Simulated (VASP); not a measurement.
Write the native input for VASP 6.6.1 that does the following.

| Quantity | Value |
| --- | --- |
| Task | single point |
| Functional | PBE |
| Potentials or basis | VASP PAW PBE potentials, release 64 (I, Be, Zn, Al, Se) |
| Cutoff | 520 eV |
| k mesh | 3 × 3 × 2 |
| Occupations | fermi-dirac, width 0.05 eV |
| Spin | no spin polarisation |
| Dipole correction | no |
| Further INCAR settings | ALGO = Fast; EDIFF = 1e-06; NBANDS = 49 |

The structure of Be2Al2ZnSe4I4 (an interface model) lies in POSCAR:

```
Be2Al2ZnSe4I4
1.0
   -7.0110440000     -0.0298580000      0.0462590000
   -2.4309370000      5.3826490000     -0.0034190000
    0.0699710000      0.0390380000    -10.6590620000
I Be Zn Al Se
4 2 1 2 4
Direct
    0.7404660360      0.0084254567      0.8523633141
    0.1365276497      0.2560511693      0.9319092237
    0.3440783832      0.7580798359      0.6922440124
    0.9858571178      0.3291990225      0.5762060708
    0.0516436653      0.0166320477      0.8010528618
    0.1012597286      0.9308058120      0.5282145604
    0.6029342941      0.2082093058      0.1212869641
    0.1351314639      0.8839421881      0.2124653040
    0.8228880386      0.6222034191      0.3428500242
    0.1474695204      0.6796648792      0.3785968238
    0.5092800498      0.9787041540      0.3076271248
    0.8867426130      0.3072274324      0.1959098667
    0.3302134222      0.5994505123      0.0558125866
```

The cell was built by a generator and needn't be a form met in nature.

The input as run:

INCAR

```
SYSTEM = Be2Al2ZnSe4I4
ALGO = Fast
EDIFF = 1E-6
ENCUT = 520
GGA = PE
ISIF = 2
ISMEAR = -1
LASPH = .TRUE.
LCHARG = .FALSE.
LREAL = .FALSE.
LWAVE = .FALSE.
NBANDS = 49
NELM = 100
PREC = Accurate
SIGMA = 0.05
```

KPOINTS

```
k-points
0
G
  3 3 2
  0 0 0
```

Potentials or basis: VASP PAW PBE potentials, release 64 (I, Be, Zn, Al, Se).

Command:

```bash
$ cat potpaw_PBE.64/I/POTCAR potpaw_PBE.64/Be/POTCAR potpaw_PBE.64/Zn/POTCAR potpaw_PBE.64/Al/POTCAR potpaw_PBE.64/Se/POTCAR > POTCAR
$ mpirun -np 1 vasp_std > vasp.out
```

Results of the run:

```yaml
Pressure: 3.1 GPa
Largest_force: 4.389 eV/Å
Band_gap_on_the_k_mesh: 0.72 eV, direct
```

Caveat: spin-orbit coupling is left out, which moves the levels of the heavy elements.

It took 2.5 min on 1 thread of Intel(R) Xeon(R) 6975P-C (Granite Rapids), on a shared host, peak memory 0.6 GiB.
